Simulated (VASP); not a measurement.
A convergence study with VASP on MoSi2 (MoSi2 type): one setting is varied, all else stays as given below, so the limit is that of these other settings. The cell's lengths are 1 % over those of the tabulated start and one atom is moved, so it is off equilibrium.

```yaml
crystal:
  lattice:
    - [-1.62105, 1.62105, 3.96425]
    - [1.62105, -1.62105, 3.96425]
    - [1.62105, 1.62105, -3.96425]
  atoms:
    - { symbol: Si, position: [0.66500, 0.66500, 0.00000] }
    - { symbol: Si, position: [0.33500, 0.33500, 0.00000] }
    - { symbol: Mo, position: [0.00000, 0.01869, 0.01869] }
```

The numbers are results of PBE GGA, VASP's PBE PAW potentials (set 64) (plane waves; VASP 6.6.1), not measurements. The tightest run used: 700 eV cut-off, 15×15×15 Γ-centred mesh, first-order Methfessel-Paxton smearing of 0.10 eV, potentials Si Mo_sv.

| setting | E (eV/atom) | pressure (GPa) | largest force (eV/Å) | plane waves |
|---|---|---|---|---|
| ENCUT = 150 | -6.6309 | -200.37 | 0.477 | 185 |
| ENCUT = 200 | -7.6358 | -32.87 | 0.482 | 279 |
| ENCUT = 250 | -7.7297 | -6.05 | 0.515 | 382 |
| ENCUT = 300 | -7.7393 | -4.38 | 0.512 | 511 |
| ENCUT = 350 | -7.7423 | -4.74 | 0.511 | 631 |
| ENCUT = 400 | -7.7437 | -4.47 | 0.509 | 779 |

These are the cheaper rows. Estimate the results at ENCUT = 700, and how far the last row shown lies from them.

| quantity | tightest run | last row shown is off by |
|---|---|---|
| E (eV/atom) | -7.7447 | 0.0010 |
| pressure (GPa) | -4.07 | -0.40 |
| largest force (eV/Å) | 0.508 | 0.001 |

Left out are rungs that failed or repeat a setting and relaxations that didn't move; long series are thinned to 24 rows.

The compound is MoSi2 in the MoSi2 type structure. The cell was not relaxed at this level, it is distorted from the ideal structure.
